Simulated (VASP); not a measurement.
These are PBE GGA, VASP's PBE PAW potentials (set 64) (plane waves; VASP 6.6.1) values and carry that method's errors.

A VASP calculation is set up with these files.

### KPOINTS
```
Automatic mesh
0
Monkhorst-Pack
6 6 6
0 0 0
```

**POSCAR**
```
MoSi2
1
   -1.6420560000     1.6341610000     3.9842860000
    1.6420560000    -1.6341610000     3.9842860000
    1.6420560000     1.6341610000    -3.9842860000
Si Mo
2 1
Direct
  0.6650000000   0.6650000000   0.0000000000
  0.3350000000   0.3350000000   0.0000000000
 -0.0000000000   0.0089420000   0.0089420000
```

**INCAR**
```
ALGO  =  Normal
ISIF  =  2   # forces and stress, cell fixed
LCHARG  =  .False.
PREC  =  Accurate
SYSTEM  =  MoSi2
ENCUT  =  400   # plane-wave cut-off (eV)
LASPH  =  .True.   # aspherical one-centre terms
ISMEAR  =  1   # Methfessel-Paxton
SIGMA  =  0.1   # width (eV)
LREAL  =  .False.   # projection in real space or not
NELM  =  100   # most electronic steps
LWAVE  =  .False.
EDIFF  =  1E-6   # SCF stop (eV)
LMAXMIX  =  4   # l cut-off of mixed one-centre charges
GGA  =  PE   # PBE
```

POTCAR, in this order: Si Mo_sv (PBE.64 set). Program: vasp_std.

Output

### OSZICAR
```
       N       E                     dE             d eps       ncg     rms          rms(c)
DAV:   1     0.952626774268E+02    0.95263E+02   -0.99768E+03  1382   0.113E+03
DAV:   2    -0.221064915245E+02   -0.11737E+03   -0.11588E+03  1672   0.295E+02
DAV:   3    -0.241496618398E+02   -0.20432E+01   -0.20089E+01  1840   0.365E+01
DAV:   4    -0.241588424743E+02   -0.91806E-02   -0.91784E-02  1539   0.288E+00
DAV:   5    -0.241589368582E+02   -0.94384E-04   -0.94374E-04  1854   0.249E-01    0.187E+01
DAV:   6    -0.233945698319E+02    0.76437E+00   -0.88963E+00  1546   0.194E+01    0.399E+00
DAV:   7    -0.232344560551E+02    0.16011E+00   -0.14404E+00  1532   0.741E+00    0.383E+00
DAV:   8    -0.231985570684E+02    0.35899E-01   -0.12874E-01  1644   0.291E+00    0.441E-01
DAV:   9    -0.231978135267E+02    0.74354E-03   -0.26648E-03  1658   0.439E-01    0.263E-01
DAV:  10    -0.231977805058E+02    0.33021E-04   -0.87213E-04  1623   0.271E-01    0.563E-02
DAV:  11    -0.231977632444E+02    0.17261E-04   -0.34460E-04  1637   0.144E-01    0.438E-02
DAV:  12    -0.231977564931E+02    0.67513E-05   -0.30904E-05  1560   0.400E-02    0.119E-02
DAV:  13    -0.231977559563E+02    0.53674E-06   -0.19686E-06  1158   0.819E-03
   1 F= -.23197756E+02 E0= -.23197744E+02  d E =-.364716E-04
```

OUTCAR:
```
------------------------ aborting loop because EDIFF is reached ----------------------------------------
  FORCE on cell =-STRESS in cart. coord.  units (eV):
  Direction    XX          YY          ZZ          XY          YZ          ZX
  --------------------------------------------------------------------------------------
  Total       -2.6442468     -2.4269189     -2.2457128      0.0000000      0.0000000      0.0000000
  in kB      -99.0647764    -90.9227456    -84.1339912      0.0000000      0.0000000      0.0000000
  external PRESSURE =     -91.3738377 kB  Pullay stress =       0.0000000 kB
  volume of cell :       42.77
      direct lattice vectors                 reciprocal lattice vectors
    -1.642056000  1.634161000  3.984286000     0.000000000  0.305967405  0.125492999
     1.642056000 -1.634161000  3.984286000     0.304496314  0.000000000  0.125492999
     1.642056000  1.634161000 -3.984286000     0.304496314  0.305967405  0.000000000
 POSITION                                       TOTAL-FORCE (eV/Angst)
 -----------------------------------------------------------------------------------
      0.00000      0.00000      5.29910         0.109195     -0.000000     -0.088651
      0.00000      0.00000      2.66947         0.109195     -0.000000      0.088651
      0.02937      0.00000      0.00000        -0.218389      0.000000     -0.000000
 -----------------------------------------------------------------------------------
    total drift:                                0.000019      0.000000      0.000000
  FREE ENERGIE OF THE ION-ELECTRON SYSTEM (eV)
  ---------------------------------------------------
  free  energy   TOTEN  =       -23.1977559563 eV

  energy  without entropy=      -23.1977194847  energy(sigma->0) =      -23.19774380
```
(Selected blocks of OUTCAR.)

### OUTCAR
```
 val. band max:       11.4429430118   @ k =  -0.4167  -0.4167   0.4167

 cond. band min:      11.5079318842   @ k =  -0.4167  -0.4167   0.4167


 Fermi energy:        11.4752061303

 k-point     1 :       0.0833    0.0833    0.0833
  band No.  band energies     occupation
      1     -49.4318      2.00000
      2     -23.5630      2.00000
      3     -23.5529      2.00000
      4     -23.5336      2.00000
      5      -0.7314      2.00000
      6       5.4241      2.00000
      7       7.2501      2.00000
      8       7.4517      2.00000
      9       8.8339      2.00000
     10       9.4426      2.00000
     11      10.0671      2.00000
     12      13.2120     -0.00000
     13      14.2710      0.00000
     14      14.4713      0.00000
     15      15.5044      0.00000

 k-point     2 :       0.2500    0.0833    0.0833
  band No.  band energies     occupation
      1     -49.4250      2.00000
      2     -23.6521      2.00000
      3     -23.5512      2.00000
      4     -23.5256      2.00000
      5       0.5387      2.00000
      6       4.3283      2.00000
      7       6.4853      2.00000
      8       7.7720      2.00000
      9       8.8084      2.00000
     10       9.2984      2.00000
     11       9.4493      2.00000
     12      13.2797     -0.00000
     13      13.4270     -0.00000
     14      14.9311      0.00000
     15      15.8041      0.00000

 k-point     3 :       0.4167    0.0833    0.0833
  band No.  band energies     occupation
      1     -49.4216      2.00000
      2     -23.7009      2.00000
      3     -23.5455      2.00000
      4     -23.5214      2.00000
      5       2.2113      2.00000
      6       2.5625      2.00000
      7       6.4614      2.00000
      8       7.1899      2.00000
      9       8.8835      2.00000
     10       9.3709      2.00000
     11      10.1650      2.00000
     12      12.3229     -0.00000
     13      13.4130     -0.00000
     14      14.9156      0.00000
     15      15.3191      0.00000
...
```

The compound is MoSi2 in a distorted form of the tetragonal MoSi2 type structure: the cell is strained to orthorhombic and Mo is shifted off its symmetric site (space group Imm2), hence the forces on the atoms. The cell was not relaxed at this level. The k-mesh is coarse (spacing up to 0.45 per Å, 2π included), so the numbers may not be converged in it. The small gap between the printed band edges comes from this mesh, which misses the k-points where bands cross the Fermi level: MoSi2 is a metal. The run is one of a series of settings (KPOINTS 6×6×6 Monkhorst-Pack mesh against the base run), some of them coarse on purpose.
